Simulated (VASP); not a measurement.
# Band-edge properties of SiTe2

The runs below take SiTe2 at its given cell and follow the band edges through several levels. The cell is generated by rule, not measured, and may not be a known phase.

Calculated with VASP 6.6.1; PBEsol; plane waves and PAW (Si, Te), in the first sound run; inputs show where later runs differ.

The structure was built from a prototype and need not be the compound's stable phase.

## Step 1: The structure

Symmetry: Fm-3m, No. 225, cubic system. The conventional cell has a = 6.269 Å, b = 6.269 Å, c = 6.269 Å, α = 90.00°, β = 90.00°, γ = 90.00°. Si has 8 Te at 2.71 Å nearest. Te has 4 Si at 2.71 Å and 6 Te at 3.13 Å nearest. Farther neighbours and most contacts between anions are not listed.

Coordinates:

```cif
data_structure
_symmetry_space_group_name_H-M 'Fm-3m'
_symmetry_Int_Tables_number 225
_cell_length_a 6.2686
_cell_length_b 6.2686
_cell_length_c 6.2686
_cell_angle_alpha 90.000
_cell_angle_beta 90.000
_cell_angle_gamma 90.000
_cell_volume 246.33
loop_
_atom_site_label
_atom_site_type_symbol
_atom_site_symmetry_multiplicity
_atom_site_Wyckoff_symbol
_atom_site_fract_x
_atom_site_fract_y
_atom_site_fract_z
_atom_site_occupancy
Si1 Si 4 a 0.00000 0.00000 0.00000 1
Te1 Te 8 c 0.25000 0.75000 0.75000 1
```

## Step 2: Relaxation of the atoms

The cell is kept as given; the atoms are relaxed first, so that no residual force shifts the band edges.

The input, INCAR:

```
SYSTEM = SiTe2
PREC = Accurate
ENCUT = 400
EDIFF = 1E-06
NELM = 100
ISMEAR = 0
SIGMA = 0.02
LREAL = .FALSE.
ALGO = Normal
GGA = PS
NBANDS = 14
LORBIT = 11
LWAVE = .FALSE.
LCHARG = .FALSE.
KPAR = 4
IBRION = 2
NSW = 40
ISIF = 2
EDIFFG = -0.005
```

The input, POSCAR:

```
SiTe2
1.0
    0.0000000000      3.1343200000      3.1343200000
    3.1343200000      0.0000000000      3.1343200000
    3.1343200000      3.1343200000      0.0000000000
Si Te
1 2
Direct
    0.0000000000      0.0000000000      0.0000000000
    0.2500000000      0.2500000000      0.2500000000
    0.7500000000      0.7500000000      0.7500000000
```

The input, KPOINTS:

```
Automatic mesh
0
Gamma
8 8 8
0 0 0
```

PAW data sets: Si and Te (PBE family, release 64).

On the command line:

```sh
$ mpirun -np 4 vasp_std
```

Output:

```text
[banner, memory and clock lines left out]
running    4 mpi-ranks, on    1 nodes
 distrk:  each k-point on    1 cores,    4 groups
 distr:  one band on    1 cores,    1 groups

 POSCAR found type information on POSCAR SiTe
 POSCAR found :  2 types and       3 ions
|                                                                             |
|               ----> ADVICE to this user running VASP <----                  |
|                                                                             |
|     You enforced a specific xc type in the INCAR file but a different       |
|     [... a line on the potential file left out ...]
|     I HOPE YOU KNOW WHAT YOU ARE DOING!                                     |
|                                                                             |

 LDA part: xc-table for (Slater+PW92), standard interpolation
 POSCAR, INCAR and KPOINTS ok, starting setup
 FFT: planning ... GRIDC
 FFT: planning ... GRID_SOFT
 FFT: planning ... GRID
 WAVECAR not read
 entering main loop
       N       E                     dE             d eps       ncg     rms          rms(c)
DAV:   1     0.436813834005E+02    0.43681E+02   -0.51609E+03   812   0.751E+02
DAV:   2    -0.811807457656E+01   -0.51799E+02   -0.48536E+02  1060   0.130E+02
DAV:   3    -0.106269919828E+02   -0.25089E+01   -0.24699E+01  1022   0.296E+01
DAV:   4    -0.106613182731E+02   -0.34326E-01   -0.34317E-01   980   0.421E+00
DAV:   5    -0.106620268031E+02   -0.70853E-03   -0.70852E-03  1078   0.591E-01    0.173E+01
DAV:   6    -0.105316804358E+02    0.13035E+00   -0.11941E-01   974   0.209E+00    0.103E+01
DAV:   7    -0.105062946910E+02    0.25386E-01   -0.85901E-02  1010   0.163E+00    0.137E+00
DAV:   8    -0.105030170201E+02    0.32777E-02   -0.12384E-02   866   0.726E-01    0.329E-01
DAV:   9    -0.105030123811E+02    0.46390E-05   -0.69304E-04  1028   0.157E-01    0.668E-02
DAV:  10    -0.105030054868E+02    0.68943E-05   -0.11103E-05   950   0.232E-02    0.229E-02
DAV:  11    -0.105030049490E+02    0.53783E-06   -0.10864E-06   706   0.712E-03
   1 F= -.10503005E+02 E0= -.10502868E+02  d E =-.105030E+02
 curvature:   0.00 expect dE= 0.000E+00 dE for cont linesearch  0.000E+00
 trial: gam= 0.00000 g(F)=  0.184E-47 g(S)=  0.000E+00 ort = 0.000E+00 (trialstep = 0.100E+01)
 search vector abs. value=  0.100E-09
 reached required accuracy - stopping structural energy minimisation
```

It took 3.2 s on 4 MPI ranks of Intel Xeon 6975P-C (Granite Rapids), shared host; peak memory 0.62 GiB.

Lines that name or quote the potential files are left out of all logs, and their timing lines are given in words.

Parts of OUTCAR (step 2):

```text
ion  position               nearest neighbor table
   1  0.000  0.000  0.000-   3 2.71   3 2.71   3 2.71   2 2.71   3 2.71   2 2.71   2 2.71   2 2.71

  LATTYP: Found a face centered cubic cell.
 ALAT       =     6.2686400000

 Subroutine GETGRP returns: Found 48 space group operations
 (whereof 48 operations were pure point group operations)

The static configuration has the point symmetry O_h .

 Found     29 irreducible k-points:

   k-points           NKPTS =     29   k-points in BZ     NKDIM =     29   number of bands    NBANDS=     14

   dimension x,y,z NGX =    30 NGY =   30 NGZ =   30
   dimension x,y,z NGXF=    60 NGYF=   60 NGZF=   60

   ENCUT  =  400.0 eV  29.40 Ry    5.42 a.u.   7.23  7.23  7.23*2*pi/ulx,y,z

   NELECT =      16.0000    total number of electrons

 k-points in reciprocal lattice and weights: Automatic mesh
   0.00000000  0.00000000  0.00000000       0.002
   0.12500000  0.00000000  0.00000000       0.016
   0.25000000  0.00000000  0.00000000       0.016
   0.37500000  0.00000000  0.00000000       0.016
   0.50000000  0.00000000  0.00000000       0.008
   0.12500000  0.12500000  0.00000000       0.012
   0.25000000  0.12500000  0.00000000       0.047
   0.37500000  0.12500000  0.00000000       0.047
   0.50000000  0.12500000  0.00000000       0.047
[...]
-0.37500000  0.50000000  0.12500000       0.023
  -0.25000000  0.50000000  0.25000000       0.012

 average (electrostatic) potential at core
       1 -79.1219       2 -84.3740       3 -84.3740

 E-fermi :  10.7870

 k-point     1 :       0.0000    0.0000    0.0000
  band No.  band energies     occupation
    ...
      5       5.9294      2.00000
      6       7.4815      2.00000
      7       7.8075      2.00000
      8       7.8075      2.00000
      9       7.8075      2.00000
     10      11.9557      0.00000
     11      11.9557      0.00000
     12      11.9557      0.00000
     13      14.0423      0.00000
     14      14.0423      0.00000

 k-point     2 :       0.1250    0.0000    0.0000
  band No.  band energies     occupation
    ...
      5       5.8198      2.00000
      6       6.8947      2.00000
      7       7.8419      2.00000
      8       7.8419      2.00000
      9       9.7030      2.00000
     10      11.6502      0.00000
     11      11.6502      0.00000
     12      11.8791      0.00000
     13      15.0422      0.00000
     14      15.0422      0.00000

 k-point     3 :       0.2500    0.0000    0.0000
  band No.  band energies     occupation
    ...
      4       5.6486      2.00000
      5       5.6486      2.00000
      6       7.3355      2.00000
      7       7.6473      2.00000
      8       7.6473      2.00000
      9      11.1266      0.00000
     10      11.8919      0.00000
     11      11.8919      0.00000
     12      13.0838      0.00000
     13      16.9322      0.00000
    ...

  Total        9.6180257      9.6180257      9.6180257      0.0000000      0.0000000      0.0000000
  in kB      250.2283544    250.2283544    250.2283544      0.0000000      0.0000000      0.0000000
  external PRESSURE =     250.2283544 kB  Pullay stress =       0.0000000 kB

  energy-cutoff  :      400.00
  volume of cell :       61.58
      direct lattice vectors                 reciprocal lattice vectors
     0.000000000  3.134320000  3.134320000    -0.159524235  0.159524235  0.159524235
     3.134320000  0.000000000  3.134320000     0.159524235 -0.159524235  0.159524235
     3.134320000  3.134320000  0.000000000     0.159524235  0.159524235 -0.159524235

 POSITION                                       TOTAL-FORCE (eV/Angst)
 -----------------------------------------------------------------------------------
      0.00000      0.00000      0.00000         0.000000      0.000000      0.000000
      1.56716      1.56716      1.56716        -0.000000     -0.000000     -0.000000
      4.70148      4.70148      4.70148        -0.000000      0.000000      0.000000
 -----------------------------------------------------------------------------------
    total drift:                               -0.000000      0.000000      0.000000

  FREE ENERGIE OF THE ION-ELECTRON SYSTEM (eV)
  ---------------------------------------------------
  free  energy   TOTEN  =       -10.5030049490 eV

  energy  without entropy=      -10.5027303314  energy(sigma->0) =      -10.50286764

 reached required accuracy - stopping structural energy minimisation

 total charge
# of ion       s       p       d       tot
------------------------------------------
    1        0.906   0.704   0.000   1.611
    2        1.439   1.887   0.117   3.443
    3        1.439   1.887   0.117   3.443
--------------------------------------------------
tot          3.783   4.479   0.234   8.496

[... 3 further parts left out ...]
```

The PAW data sets were made with PBE, which is usual practice but a small mismatch for other functionals. The run keeps the 48 symmetry operations of its start, so it cannot find a distortion of lower symmetry.

The forces vanish from the start, and no atom moves.

This step gave:

| Quantity | Value |
| --- | --- |
| SCF cycles | 11 |
| electrons | 16 |
| bands | 14 |
| irreducible k-points | 29 |
| symmetry operations | 48 |
| free energy (TOTEN) | -10.50 eV |
| energy at zero smearing | -10.50 eV |
| Fermi energy | 10.79 eV |
| pressure | 25.02 GPa |
| metallic | yes |

## Step 3: Bands on a dense mesh

A dense even mesh and a path are solved together, since either alone can miss a band edge.

Changes to INCAR since step 2:

```diff
@@ -10,3 +10,3 @@
 GGA = PS
-NBANDS = 14
+NBANDS = 21
 LORBIT = 11
@@ -15,5 +15,2 @@
 KPAR = 4
-IBRION = 2
-NSW = 40
 ISIF = 2
-EDIFFG = -0.005
```

POSCAR is that of step 2.

The input, KPOINTS:

```
Automatic mesh
0
Gamma
12 12 12
0 0 0
```

The input, KPOINTS_OPT:

```
Line mode
24
Line-mode
Reciprocal
  0.00000000   0.00000000   0.00000000 GAMMA
  0.50000000   0.00000000   0.50000000 X

  0.50000000   0.00000000   0.50000000 X
  0.50000000   0.25000000   0.75000000 W

  0.50000000   0.25000000   0.75000000 W
  0.37500000   0.37500000   0.75000000 K

  0.37500000   0.37500000   0.75000000 K
  0.00000000   0.00000000   0.00000000 GAMMA

  0.00000000   0.00000000   0.00000000 GAMMA
  0.50000000   0.50000000   0.50000000 L

  0.50000000   0.50000000   0.50000000 L
  0.62500000   0.25000000   0.62500000 U

  0.62500000   0.25000000   0.62500000 U
  0.50000000   0.25000000   0.75000000 W

  0.50000000   0.25000000   0.75000000 W
  0.50000000   0.50000000   0.50000000 L

  0.50000000   0.50000000   0.50000000 L
  0.37500000   0.37500000   0.75000000 K

  0.62500000   0.25000000   0.62500000 U
  0.50000000   0.00000000   0.50000000 X
```

On the command line:

```sh
$ mpirun -np 4 vasp_std
```

Output:

```text
[banner, memory and clock lines left out]
running    4 mpi-ranks, on    1 nodes
 distrk:  each k-point on    1 cores,    4 groups
 distr:  one band on    1 cores,    1 groups

 POSCAR found type information on POSCAR SiTe
 POSCAR found :  2 types and       3 ions
 [... a notice as in an earlier step ...]

 LDA part: xc-table for (Slater+PW92), standard interpolation
 POSCAR, INCAR and KPOINTS ok, starting setup
 FFT: planning ... GRIDC
 FFT: planning ... GRID_SOFT
 FFT: planning ... GRID
 WAVECAR not read
 entering main loop
       N       E                     dE             d eps       ncg     rms          rms(c)
DAV:   1     0.430976035254E+02    0.43098E+02   -0.48937E+03  3024   0.504E+02
DAV:   2    -0.823364830075E+01   -0.51331E+02   -0.47806E+02  3957   0.104E+02
DAV:   3    -0.106547984795E+02   -0.24212E+01   -0.23820E+01  3810   0.211E+01
DAV:   4    -0.106835682571E+02   -0.28770E-01   -0.28763E-01  3602   0.273E+00
DAV:   5    -0.106841138218E+02   -0.54556E-03   -0.54556E-03  3932   0.391E-01    0.170E+01
DAV:   6    -0.105450897818E+02    0.13902E+00   -0.74927E-02  3629   0.145E+00    0.100E+01
DAV:   7    -0.105194137563E+02    0.25676E-01   -0.59636E-02  3937   0.110E+00    0.160E+00
DAV:   8    -0.105164295390E+02    0.29842E-02   -0.89040E-03  3422   0.484E-01    0.340E-01
DAV:   9    -0.105163493640E+02    0.80175E-04   -0.55051E-04  3783   0.102E-01    0.139E-01
DAV:  10    -0.105163441575E+02    0.52064E-05   -0.93931E-06  3647   0.161E-02    0.359E-02
DAV:  11    -0.105163441077E+02    0.49850E-07   -0.62703E-07  2994   0.422E-03
   1 F= -.10516344E+02 E0= -.10516112E+02  d E =-.465117E-03
 Start KPOINTS_OPT (optional k-point list driver)
k-point batch [1-72\240]
       N       E                     dE             ncg
DAV:   1     0.871511005687E+04   -0.18814E+05     3024
DAV:   2     0.510710605367E+04   -0.36080E+04     3917
DAV:   3     0.493626293047E+04   -0.17084E+03     3841
DAV:   4     0.493428304834E+04   -0.19799E+01     3560
DAV:   5     0.493424555832E+04   -0.37490E-01     3834
DAV:   6     0.493424455187E+04   -0.10065E-02     3737
DAV:   7     0.493424452163E+04   -0.30233E-04     3863
DAV:   8     0.493424452090E+04   -0.73874E-06     2480
[...]
k-point batch [217-240\240]
       N       E                     dE             ncg
DAV:   1     0.239402932021E+05   -0.80330E+04     1008
DAV:   2     0.227244630202E+05   -0.12158E+04     1323
DAV:   3     0.226661161080E+05   -0.58347E+02     1179
DAV:   4     0.226654403715E+05   -0.67574E+00     1173
DAV:   5     0.226654281991E+05   -0.12172E-01     1318
DAV:   6     0.226654278738E+05   -0.32537E-03     1153
DAV:   7     0.226654278638E+05   -0.99233E-05     1380
DAV:   8     0.226654278636E+05   -0.24933E-06      724
```

Elapsed: 20 s, on 4 MPI ranks; peak memory 0.89 GiB; 77 s of CPU time.

Parts of OUTCAR (step 3):

```text
The static configuration has the point symmetry O_h .

 Found     72 irreducible k-points:

   k-points           NKPTS =     72   k-points in BZ     NKDIM =     72   number of bands    NBANDS=     21

   NELECT =      16.0000    total number of electrons

 E-fermi :  10.7106

 k-point     1 :       0.0000    0.0000    0.0000
  band No.  band energies     occupation
    ...
      5       5.9250      2.00000
      6       7.4910      2.00000
      7       7.8133      2.00000
      8       7.8133      2.00000
      9       7.8133      2.00000
     10      11.9512      0.00000
     11      11.9512      0.00000
     12      11.9512      0.00000
     13      14.0422      0.00000
     14      14.0422      0.00000
    ...

 k-point     2 :       0.0833    0.0000    0.0000
  band No.  band energies     occupation
    ...
      5       5.8717      2.00000
      6       6.9023      2.00000
      7       7.8386      2.00000
      8       7.8386      2.00000
      9       8.9916      2.00000
     10      11.7586      0.00000
     11      11.7586      0.00000
     12      11.8874      0.00000
     13      14.5392      0.00000
     14      14.5392      0.00000
    ...

  Total        9.4383050      9.4383050      9.4383050      0.0000000     -0.0000000      0.0000000
  in kB      245.5526313    245.5526313    245.5526313      0.0000000     -0.0000000      0.0000000
  external PRESSURE =     245.5526313 kB  Pullay stress =       0.0000000 kB

 POSITION                                       TOTAL-FORCE (eV/Angst)
 -----------------------------------------------------------------------------------
      0.00000      0.00000      0.00000         0.000000      0.000000     -0.000000
      1.56716      1.56716      1.56716         0.000000     -0.000000      0.000000
      4.70148      4.70148      4.70148        -0.000000      0.000000     -0.000000
 -----------------------------------------------------------------------------------
    total drift:                               -0.000000      0.000000      0.000000

  FREE ENERGIE OF THE ION-ELECTRON SYSTEM (eV)
  ---------------------------------------------------
  free  energy   TOTEN  =       -10.5163441077 eV

  energy  without entropy=      -10.5158789909  energy(sigma->0) =      -10.51611155

 total charge
# of ion       s       p       d       tot
------------------------------------------
    1        0.906   0.705   0.000   1.611
    2        1.436   1.886   0.118   3.440
    3        1.436   1.886   0.118   3.440
--------------------------------------------------
tot          3.778   4.477   0.235   8.490

[... 6 parts as in an earlier step ...]

[... 6 further parts left out ...]
```

Numbers from this step:

```
bands                   : 21
irreducible k-points    : 72
free energy (TOTEN)     : -10.52 eV
energy at zero smearing : -10.52 eV
Fermi energy            : 10.71 eV
pressure                : 24.56 GPa
```

Electronic bands along the path, in eV, zero at the Fermi level; # counts the bands kept:

```csv
point,#4,#5,#6,#7,#8,#9,#10,#11
Γ,-4.79,-3.22,-2.90,-2.90,-2.90,1.24,1.24,1.24
0.48 of the way,-6.35,-2.19,-1.55,-0.96,-0.96,0.78,3.01,3.01
X,-7.28,-3.33,1.06,1.06,3.14,3.21,4.34,4.34
0.48 of the way,-6.28,-2.55,-0.93,1.22,2.53,2.88,4.01,4.36
W,-3.87,-3.87,-1.16,0.61,1.50,2.43,4.35,4.35
0.48 of the way,-5.23,-2.51,-1.42,0.81,1.27,2.40,3.89,4.76
K,-6.56,-1.60,-1.10,-0.55,2.41,2.42,2.80,5.27
0.52 of the way,-4.48,-4.11,-3.73,-0.43,-0.39,0.55,2.37,3.55
Γ,-4.79,-3.22,-2.90,-2.90,-2.90,1.24,1.24,1.24
0.52 of the way,-5.07,-3.34,-3.10,-3.10,0.48,1.25,1.25,2.58
L,-5.14,-3.67,-3.67,-3.06,2.23,3.34,3.34,4.24
0.48 of the way,-5.61,-3.14,-2.37,-0.48,0.51,2.77,2.79,4.85
U,-6.56,-1.60,-1.10,-0.55,2.41,2.42,2.80,5.27
0.52 of the way,-5.23,-2.51,-1.42,0.81,1.27,2.40,3.89,4.76
W,-3.87,-3.87,-1.16,0.61,1.50,2.43,4.35,4.35
0.48 of the way,-4.40,-4.10,-1.12,0.12,0.19,1.67,4.15,4.21
L,-5.14,-3.67,-3.67,-3.06,2.23,3.34,3.34,4.24
0.48 of the way,-5.61,-3.14,-2.37,-0.48,0.51,2.77,2.79,4.85
K,-6.56,-1.60,-1.10,-0.55,2.41,2.42,2.80,5.27
jump to U,-6.56,-1.60,-1.10,-0.55,2.41,2.42,2.80,5.27
0.48 of the way,-7.03,-2.82,0.15,0.50,2.98,3.49,3.75,4.09
X,-7.28,-3.33,1.06,1.06,3.14,3.21,4.34,4.34
```

Of the projections kept (Si, Te), the largest for each band there; the rest of the weight can lie on other orbitals:

```csv
point,#4,#5,#6,#7,#8,#9,#10,#11
Γ,Te 1.00,Si 0.73,Si 0.51,Si 0.51,Si 0.51,Te 0.94,Te 0.94,Te 0.94
X,Te 0.80,Te 0.52,Te 1.00,Te 1.00,Si 0.65,Te 1.00,Si 0.58,Si 0.58
W,Te 0.87,Te 0.87,Te 0.58,Si 0.61,Te 1.00,Te 1.00,Si 0.55,Si 0.55
K,Te 0.86,Te 0.59,Te 0.81,Te 1.00,Si 0.54,Te 1.00,Si 0.55,Te 0.53
Γ,Te 1.00,Si 0.73,Si 0.51,Si 0.51,Si 0.51,Te 0.94,Te 0.94,Te 0.94
L,Te 0.71,Te 1.00,Te 1.00,Te 0.94,Te 0.73,Te 0.60,Te 0.60,Si 0.77
```

At 24.6 GPa the cell is away from the equilibrium volume of this level: left free, it would expand.

(Part 1 of 3 ends here.)

[Lines on the potential files, build, host, timing and source positions are cut from VASP's logs without a mark.]

[Logs are printed without paths, hosts, clocks, repeated set-up lines and the standing remarks that a program may print on its own settings, such as how far it seeks lower states.]

[Hosts, paths, dates, database ids (printed as entryN), source tags and the programs' standing remarks are cut or masked in the printed files.]

[In band tables of VASP the shares of atoms and orbitals are scaled to a sum of 1 inside the atoms' spheres.]
